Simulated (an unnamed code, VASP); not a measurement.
# Cross-check of LiTi (LiTi in the B2 ordering) between VASP and the unnamed code, part 2 of 2

One calculation is typed for both programs; each brings its own data sets. How far apart do they land? The cell is generated by rule, not measured, and may not be a known phase. Of the first pair: The two relaxations start from unlike cells of this crystal (the structure described is the unnamed code's start), so only their ends are compared.

VASP 6.6.1 and the unnamed code.

So far: The structure; VASP: relaxation of cell and atoms, LDA, pair 1; the unnamed code: relaxation of cell and atoms, LDA, pair 1; Differences.

**5. VASP: relaxation of cell and atoms, LDA, pair 2**

Level of this step: LDA; plane waves and PAW (Li_sv, Ti_sv); invented cell (VASP).

The relaxed volume is the usual yardstick between codes: in a stiff, nearly cubic crystal its relative difference is about their pressure difference at one cell divided by the bulk modulus. Its start cell is another than that of the pair before, and may be another structure of the material.

File INCAR:

```
SYSTEM = LiTi
PREC = Accurate
ENCUT = 750
EDIFF = 1E-07
NELM = 120
ISMEAR = 0
SIGMA = 0.1
LREAL = .FALSE.
ALGO = Normal
GGA = CA
NBANDS = 13
LASPH = .TRUE.
LORBIT = 11
LWAVE = .FALSE.
LCHARG = .FALSE.
ISIF = 3
IBRION = 2
NSW = 80
EDIFFG = -0.005
GGA_COMPAT = .FALSE.
NELMIN = 4
```

File POSCAR:

```
LiTi
1.0
    3.0958470000      0.0000000000      0.0000000000
    0.0000000000      3.0958470000      0.0000000000
    0.0000000000      0.0000000000      3.0958470000
Li Ti
1 1
Direct
    0.0000000000      0.0000000000      0.0000000000
    0.4999998385      0.4999998385      0.4999998385
```

File KPOINTS:

```
Automatic mesh
0
Gamma
10 10 10
0 0 0
```

The projector-augmented-wave data sets are Li_sv and Ti_sv (LDA family, release 64).

Run with:

```
mpirun -np 1 vasp_std
```

Numbers of over 12 decimals in the logs are rounded to 6 here.

Log:

```text
[... set-up lines as in an earlier step ...]
 entering main loop
       N       E                     dE             d eps       ncg     rms          rms(c)
DAV:   1     0.126281791707E+03    0.12628E+03   -0.88322E+03  1456   0.158E+03
DAV:   2     0.359516131516E-01   -0.12625E+03   -0.12278E+03  1511   0.374E+02
DAV:   3    -0.113458168427E+02   -0.11382E+02   -0.11206E+02  2544   0.916E+01
DAV:   4    -0.117885363396E+02   -0.44272E+00   -0.44108E+00  1771   0.163E+01
[...]
DAV:  12    -0.954237570639E+01    0.25562E-05   -0.13480E-05  1662   0.437E-02    0.598E-03
DAV:  13    -0.954237463940E+01    0.10670E-05   -0.15187E-06  1764   0.130E-02    0.478E-04
DAV:  14    -0.954237463518E+01    0.42219E-08   -0.48461E-08   992   0.265E-03
   1 F= -.95423746E+01 E0= -.95354566E+01  d E =-.954237E+01
[...]
N       E                     dE             d eps       ncg     rms          rms(c)
DAV:   1    -0.955883950622E+01   -0.16465E-01   -0.25855E-01  1626   0.652E+00    0.107E+00
[...]
DAV:   9    -0.954286861942E+01    0.51736E-07   -0.25439E-07  1638   0.339E-03
   2 F= -.95428686E+01 E0= -.95360141E+01  d E =-.493984E-03
 trial-energy change:   -0.000494  1 .order   -0.000485   -0.000863   -0.000108
 step:   1.1330(harm=  1.1433)  dis= 0.00000  next Energy=    -9.542876 (dE=-0.501E-03)
[...]
N       E                     dE             d eps       ncg     rms          rms(c)
DAV:   1    -0.954316351000E+01   -0.29484E-03   -0.45774E-03  1621   0.870E-01    0.144E-01
DAV:   2    -0.954289761318E+01    0.26590E-03   -0.14508E-03  1596   0.469E-01    0.382E-02
DAV:   3    -0.954286943432E+01    0.28179E-04   -0.11202E-04  1779   0.119E-01    0.126E-02
DAV:   4    -0.954287200275E+01   -0.25684E-05   -0.25305E-05  1756   0.293E-02    0.872E-03
DAV:   5    -0.954287623972E+01   -0.42370E-05   -0.69642E-06  2020   0.158E-02    0.224E-03
DAV:   6    -0.954287672604E+01   -0.48632E-06   -0.18463E-06  2042   0.664E-03    0.244E-03
DAV:   7    -0.954287692010E+01   -0.19406E-06   -0.43271E-07  1661   0.626E-03    0.136E-03
DAV:   8    -0.954287691175E+01    0.83478E-08   -0.60703E-08  1101   0.175E-03
   3 F= -.95428769E+01 E0= -.95360307E+01  d E =-.502277E-03
[...]
reached required accuracy - stopping structural energy minimisation
```

OUTCAR, selected parts (step 5):

```text
  Total       -0.0014874     -0.0014874     -0.0014874      0.0000000      0.0000000      0.0000000
  in kB       -0.0810402     -0.0810402     -0.0810402      0.0000000      0.0000000      0.0000000
  external PRESSURE =      -0.0810402 kB  Pullay stress =       0.0000000 kB

 POSITION                                       TOTAL-FORCE (eV/Angst)
 -----------------------------------------------------------------------------------
      0.00000      0.00000      0.00000        -0.000000     -0.000000      0.000000
      1.54330      1.54330      1.54330         0.000000      0.000000      0.000000
 -----------------------------------------------------------------------------------
    total drift:                                0.000991      0.000991      0.000991

  FREE ENERGIE OF THE ION-ELECTRON SYSTEM (eV)
  ---------------------------------------------------
  free  energy   TOTEN  =        -9.5428769118 eV

  energy  without entropy=       -9.5291844631  energy(sigma->0) =       -9.53603069

[... 1 part as in an earlier step ...]

[... 3 further parts left out ...]
[key lines of the parts left out:]
E-fermi :   5.3280
```

**6. The unnamed code: relaxation of cell and atoms, LDA, pair 2**

The same cell, functional (in two slightly different forms), mesh and smearing now go to the unnamed code, which takes its cutoff from its data sets.

The cell is taken from a series of runs on this material, whose earlier steps may have relaxed, scaled, displaced or heated it; both programs get it as it stands.

File input.yaml:

```yaml
crystal:
  lattice:
    - [3.09584682, 0.0, 0.0]
    - [0.0, 3.09584682, 0.0]
    - [0.0, 0.0, 3.09584682]
  atoms:
    - { symbol: Li, position: [0.0, 0.0, 0.0] }
    - { symbol: Ti, position: [0.5, 0.5, 0.5] }
kpoints:
  mp_grid: { grid: [10, 10, 10] }
hamiltonian:
  xc: lda
scf:
  occupations: { method: gaussian, width: 0.1 }
output:
  forces: true
  stress: true
  eigenvalues: true
  write_density: true
  write_potential: true
  elf: true
  volumetric_format: npy
relax:
  adjacent_minimum: "off"
  f_tol: 0.005
  max_steps: 80
  cell: { stress_tol: 0.05 }
```

Run with:

```
dft run input.yaml --threads 4 --pin off --max-ram 8192MiB --backend cpu --events-out ev --progress --plain --runs-dir out
```

Log:

```text
[...]
Crystal: 2 atoms, lattice volume = 29.671 Å³
Basis set: ecut = 420 eV, 587 PW (Γ)
Bands: 12, of which v1, the nominal top of the filled ones, is band 8 counted from 1 (7 counted from 0)
Symmetry: 48 space group operations
[...]
k-points: 56 of 1000
[...]
k-point 55: bands = [... 4 lower, -24.2619, 7.1657, 7.1657, 7.1657, 11.7466, 11.7466, 14.4800, 14.4800]
--- Relaxed structure (3 steps of the walk, 3 accepted, 1 SCFs on fresh bases) ---
[...]
cell:  # Å, volume = 29.4733 Å³
    - [3.088943, 0, 0]
    - [0, 3.088943, 0.0]
    - [0, 0.0, 3.088943]
  atoms:
    - { symbol: Li, position: [0, 0, 0] }
    - { symbol: Ti, position: [0.5, 0.5, 0.5] }
[key lines of the parts left out:]
SCF converged after 7 iterations
Free energy (F): -2650.884501 eV
Fermi energy:    8.449126 eV
P = ⅓ Tr σ = -0.0039 GPa (-0.039 kbar)
```

The job ended after 1.5 s (4 threads of Arm Neoverse V2, shared host; peak memory 0.32 GiB).

**7. Differences**

Compared:

| quantity | unnamed code | VASP | difference |
| --- | --- | --- | --- |
| volume (Å³) | 29.47 | 29.41 | +0.23 % |
| edge a after relaxation, in the typed setting (Å) | 3.089 | 3.087 | +0.07 % |

**8. VASP: zone-centre phonons, LDA**

Second derivatives magnify differences that forces hide, and they need a tight electronic threshold.

File INCAR:

```
SYSTEM = LiTi
PREC = Accurate
ENCUT = 750
EDIFF = 1E-08
NELM = 120
ISMEAR = 1
SIGMA = 0.2
LREAL = .FALSE.
ALGO = Normal
GGA = CA
NBANDS = 13
LASPH = .TRUE.
LORBIT = 11
LWAVE = .FALSE.
LCHARG = .FALSE.
ISIF = 2
IBRION = 8
GGA_COMPAT = .FALSE.
```

File POSCAR:

```
LiTi
1.0
    3.0889425284      0.0000000000      0.0000000000
    0.0000000000      3.0889425284      0.0000000000
    0.0000000000      0.0000000000      3.0889425284
Li Ti
1 1
Direct
    0.0000000000      0.0000000000      0.0000000000
    0.5000000000      0.5000000000      0.5000000000
```

File KPOINTS:

```
Automatic mesh
0
Gamma
6 6 6
0 0 0
```

Run with:

```
mpirun -np 1 vasp_std
```

Log:

```text
[... set-up lines as in an earlier step ...]
 entering main loop
       N       E                     dE             d eps       ncg     rms          rms(c)
DAV:   1     0.126224091925E+03    0.12622E+03   -0.90043E+03   520   0.158E+03
DAV:   2     0.723786031504E+00   -0.12550E+03   -0.12205E+03   540   0.372E+02
DAV:   3    -0.111930207803E+02   -0.11917E+02   -0.11572E+02   889   0.896E+01
DAV:   4    -0.117718114017E+02   -0.57879E+00   -0.57514E+00   629   0.183E+01
[...]
DAV:  12    -0.951240933491E+01    0.30771E-05   -0.18729E-05   598   0.508E-02    0.396E-03
DAV:  13    -0.951240869382E+01    0.64109E-06   -0.10692E-06   719   0.116E-02    0.652E-04
DAV:  14    -0.951240869945E+01   -0.56391E-08   -0.47561E-08   599   0.201E-03
   1 F= -.95124087E+01 E0= -.95084461E+01  d E =-.118879E-01
 Linear response reoptimize wavefunctions to high precision
DAV:   1    -0.951240869922E+01    0.23260E-09   -0.56945E-09   737   0.724E-04
DAV:   2    -0.951240869924E+01   -0.16826E-10   -0.20971E-10   335   0.135E-04
 Linear response DOF=           2
 Linear response progress:
[...]
RMM:  18    -0.220425043290E+00   -0.11105E-05   -0.51954E-05  2176   0.136E-02    0.277E-04
RMM:  19    -0.220425785797E+00   -0.74251E-06   -0.50817E-05  2341   0.131E-02    0.299E-04
RMM:  20    -0.220426949315E+00   -0.11635E-05   -0.49349E-05  2288   0.128E-02    0.298E-04
 first order change of Fermi-energy   0.33060E-03
 force on displaced ion       1 direction 1 :  -4.487  -0.000  -0.000
 Linear response progress:
  Degree of freedom:   2/  2
       N       E                     dE             d eps       ncg     rms          rms(c)
RMM:   1    -0.583797874237E+00   -0.58380E+00    0.29281E+01  1093   0.143E+02
RMM:   2    -0.565672695852E+00    0.18125E-01   -0.23255E-01  1653   0.403E+00    0.247E-01
RMM:   3    -0.563346623300E+00    0.23261E-02   -0.16316E-02  1821   0.109E+00    0.116E-01
RMM:   4    -0.564117531117E+00   -0.77091E-03   -0.13094E-02  2133   0.555E-01    0.168E-02
[...]
RMM:  19    -0.566188332038E+00    0.42549E-06   -0.50588E-06  2243   0.550E-03    0.747E-04
RMM:  20    -0.566189542815E+00   -0.12108E-05   -0.43162E-06  2069   0.487E-03    0.808E-04
RMM:  21    -0.566189955325E+00   -0.41251E-06   -0.26233E-06  2191   0.409E-03    0.809E-04
 first order change of Fermi-energy  -0.93610E-03
 force on displaced ion       2 direction 1 :  -4.385   0.000  -0.000
 Linear response finished
```

Parts of OUTCAR (step 8):

```text
  Total        0.0241279      0.0241279      0.0241279     -0.0000000      0.0000000     -0.0000000
  in kB        1.3115994      1.3115994      1.3115994     -0.0000000      0.0000000     -0.0000000
  external PRESSURE =       1.3115994 kB  Pullay stress =       0.0000000 kB

 POSITION                                       TOTAL-FORCE (eV/Angst)
 -----------------------------------------------------------------------------------
      0.00000      0.00000      0.00000         0.000000      0.000000      0.000000
      1.54447      1.54447      1.54447         0.000000      0.000000      0.000000
 -----------------------------------------------------------------------------------
    total drift:                                0.000000      0.000000      0.000000

[... 1 part as in an earlier step ...]

[... 1 further part left out ...]
```

**9. The unnamed code: zone-centre phonons, LDA**

The same cell, functional (in two slightly different forms), mesh and smearing now go to the unnamed code, which takes its cutoff from its data sets.

The cell is taken from a series of runs on this material, whose earlier steps may have relaxed, scaled, displaced or heated it; both programs get it as it stands.

File input.yaml:

```yaml
crystal:
  lattice:
    - [3.0889425284, 0.0, 0.0]
    - [0.0, 3.0889425284, 0.0]
    - [0.0, 0.0, 3.0889425284]
  atoms:
    - { symbol: Li, position: [0.0, 0.0, 0.0] }
    - { symbol: Ti, position: [0.5, 0.5, 0.5] }
kpoints:
  mp_grid: { grid: [6, 6, 6] }
hamiltonian:
  xc: lda
scf:
  occupations: { method: methfessel_paxton, width: 0.2 }
output:
  eigenvalues: true
phonons:
  method: dfpt
  qmesh: [2, 2, 2]
  temperatures: { t_max: 1000, t_step: 50 }
  qpath:
    path:
      - [[0.0, 0.0, 0.0], [0.0, 0.5, 0.0], [0.5, 0.5, 0.0], [0.0, 0.0, 0.0], [0.5, 0.5, 0.5], [0.0, 0.5, 0.0]]
      - [[0.5, 0.5, 0.5], [0.5, 0.5, 0.0]]
    npoints: 10
```

Run with:

```
dft run input.yaml --threads 4 --pin off --max-ram 8192MiB --backend cpu --events-out ev --progress --plain --runs-dir out
```

Log:

```text
[...]
Crystal: 2 atoms, lattice volume = 29.473 Å³
Basis set: ecut = 420 eV, 587 PW (Γ), exchange–correlation on 48×48×48 points (8 copies of the dense FFT grid, shifted against one another)
Bands: 12, of which v1, the nominal top of the filled ones, is band 8 counted from 1 (7 counted from 0)
Symmetry: 48 space group operations
k-points: 20 of 216
[...]
largest difference from the sums on the solved wave vectors: F 1.41e-2 eV, S 4.03e-5 and C_V 1.88e-5 eV/K
  zero-point energy: 0.096047 eV/cell   skipped modes (ω ≤ 0): 48, of them read as no rigid motion or as one in doubt: 45 (1.560e-1 modes/cell left out, lowest -47.65 cm⁻¹)   left out of the sums: 2.61e-2 of the cell's modes: C_V's classical limit lies that fraction below 3 k_B per atom; for a crystal, a wire or a layer, F and S can be off by more, and a phonons.interpolated_qmesh denser along its periods is the remedy for the sampling
[key lines of the parts left out:]
SCF converged after 7 iterations
Free energy (F): -2650.854362 eV
Fermi energy:    8.458799 eV
```

Run time: 4.9 s. Hardware: 4 threads of Arm Neoverse V2, shared host; peak memory 0.41 GiB.

**10. Differences**

What differs besides the data sets and the points named for the pairs above, as far as they apply: VASP's run holds the zone centre alone. Total energies have different zeros and are not compared.

Compared:

| quantity | unnamed code | VASP | difference |
| --- | --- | --- | --- |
| optical mode 1 to 3 (cm⁻¹) | 438.4 | 446.0 | -1.71 % |

Modes are paired by rising frequency, not by their patterns, so a pair may set unlike modes beside each other; they are those without the splitting of longitudinal modes.

**11. Summary of results**

```json
{"difference in volume (relaxation of cell and atoms, LDA, pair 1)": "0.43 %", "difference in volume (relaxation of cell and atoms, LDA, pair 2)": "0.23 %", "r.m.s. difference of the optical zone-centre modes, each program's sorted by frequency (zone-centre phonons, LDA)": "7.6 cm⁻¹", "difference in optical mode 1 to 3 (zone-centre phonons, LDA)": "-1.7 %"}
```

In words: The difference in volume is 0.43 % (relaxation of cell and atoms, LDA, pair 1), within the 1.2 % picked in this series as the mark of a large difference, as far as the stopping tolerances let one tell. Among the rows given in per cent, the largest difference of the zone-centre phonons, LDA pair is in optical mode 1 to 3, -1.7 %. Such differences can come from data sets, numerical settings and the points named under the comparisons, not from the functional's error against experiment.

[Lines on the potential files, build, host, timing and source positions are cut from VASP's logs without a mark.]

[Logs are printed without paths, hosts, clocks, repeated set-up lines and the standing remarks that a program may print on its own settings, such as how far it seeks lower states.]

[Hosts, paths, dates, database ids (printed as entryN), source tags and the programs' standing remarks are cut or masked in the printed files.]

[VASP runs that did not converge can be left out without a line of their own.]
